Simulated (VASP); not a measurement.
Data:

```xyz
3
Lattice="1.7003 0.9816 6.6646 -1.7003 0.9816 6.6646 0.0000 -1.9633 6.6646" Properties=species:S:1:pos:R:3 pbc="T T T"
Zr     0.0000     0.0000     0.0015
Cl     0.0000     0.0000     8.3799
Cl     0.0000     0.0000     4.9523
```

Method: r2SCAN meta-GGA, VASP's PBE PAW potentials (set 64) (plane waves; VASP). Numerical set-up: 400 eV cut-off, 7×7×7 Γ-centred mesh, Gaussian smearing of 0.050 eV, potentials Zr_sv Cl.

Question: Estimate the energy per atom (σ→0).

Answer: 
The energy per atom (σ→0) is -13.562 eV/atom.

Total energies compare only between runs with the same potentials, cut-off and functional.

The structure comes from a computed database's ZrCl2 entry (R3m); how it stands against other phases isn't given here. It was relaxed first. The start is the result of an earlier pass.
